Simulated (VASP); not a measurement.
Given:

```
CELL_PARAMETERS angstrom
      4.83272     0.00000     0.00000
      0.00000     4.83272     0.00000
      0.00000     0.00000     3.24083
ATOMIC_POSITIONS crystal
  Sn 0.00000 0.00000 0.00000
  Sn 0.50000 0.50000 0.50000
  O  0.30659 0.30659 0.00000
  O  0.80659 0.19341 0.50000
  O  0.19341 0.80659 0.50000
  O  0.69341 0.69341 0.00000
```

All values below come from PBE GGA, VASP's PBE PAW potentials (set 64) (plane waves; VASP 6.6.1). Settings: 600 eV cut-off, 8×8×10 Γ-centred mesh, Gaussian smearing of 0.050 eV, potentials Sn_d O.

Unless said otherwise, spin-orbit coupling is left out, though it shifts the bands of the heavy elements here.

Each row applies one change to this cell, which was relaxed at other settings and keeps the small stress of the first row; at a fixed cut-off the stress holds a Pulay part, so it need not integrate to ΔE exactly. Stress is in GPa, positive when the cell is compressed; gaps are those on the k-mesh, and 0.00 means metallic. The PBE gap at Γ closes between +2.0 and +2.5 %: the 0.06 eV at +2.5 and +3.0 % is only the spacing of levels on the mesh after the bands have crossed, not a true gap.

```
change                                            ΔE (meV/atom)     σxx     σyy     σzz  largest shear component, with its sign (GPa)  largest force (eV/Å)  gap (eV)
------------------------------------------------  -------------  ------  ------  ------  --------------------------------------------  --------------------  --------
none                                                        0.0   -0.16   -0.16    0.00                                          0.00                 0.007      0.64
isotropic strain of +0.5 % with the ions relaxed            1.2   -2.45   -2.45   -3.06                                          0.00                 0.004      0.49
isotropic strain of -0.5 % with the ions relaxed            1.9    2.31    2.31    3.24                                          0.00                 0.001      0.79
isotropic strain of +1.0 % with the ions relaxed            ___     ___     ___     ___                                           ___                   ___       ___
isotropic strain of -1.0 % with the ions relaxed            ___     ___     ___     ___                                           ___                   ___       ___
isotropic strain of +1.5 % with the ions relaxed           12.3   -6.41   -6.41   -8.50                                          0.00                 0.001      0.20
isotropic strain of -1.5 % with the ions relaxed           15.8    7.95    7.95   10.47                                          0.00                 0.000      1.12
isotropic strain of +2.0 % with the ions relaxed           21.8   -8.12   -8.12  -10.93                                          0.00                 0.001      0.07
isotropic strain of -2.0 % with the ions relaxed           28.2   11.14   11.14   14.48                                          0.00                 0.000      1.29
isotropic strain of +2.5 % with the ions relaxed           33.7   -9.65   -9.65  -13.15                                          0.00                 0.000      0.06
isotropic strain of -2.5 % with the ions relaxed           44.5   14.59   14.59   18.77                                          0.00                 0.000      1.46
isotropic strain of +3.0 % with the ions relaxed           47.8  -11.05  -11.05  -15.25                                          0.00                 0.000      0.06
isotropic strain of -3.0 % with the ions relaxed           65.1   18.32   18.32   23.36                                          0.00                 0.000      1.64
```

Problem. Some entries are withheld; supply them.

Solution. 
- isotropic strain of +1.0 % with the ions relaxed, ΔE (meV/atom): 5.4
- isotropic strain of +1.0 % with the ions relaxed, σxx: -4.52
- isotropic strain of +1.0 % with the ions relaxed, σyy: -4.52
- isotropic strain of +1.0 % with the ions relaxed, σzz: -5.87
- isotropic strain of +1.0 % with the ions relaxed, largest shear component, with its sign (GPa): 0.00
- isotropic strain of +1.0 % with the ions relaxed, largest force (eV/Å): 0.000
- isotropic strain of +1.0 % with the ions relaxed, gap (eV): 0.34
- isotropic strain of -1.0 % with the ions relaxed, ΔE (meV/atom): 7.1
- isotropic strain of -1.0 % with the ions relaxed, σxx: 5.02
- isotropic strain of -1.0 % with the ions relaxed, σyy: 5.02
- isotropic strain of -1.0 % with the ions relaxed, σzz: 6.73
- isotropic strain of -1.0 % with the ions relaxed, largest shear component, with its sign (GPa): 0.00
- isotropic strain of -1.0 % with the ions relaxed, largest force (eV/Å): 0.000
- isotropic strain of -1.0 % with the ions relaxed, gap (eV): 0.95

Failed runs are left out, and for metals the shear rows, which the mesh's noise covers.

The compound is SnO2 in the rutile structure.
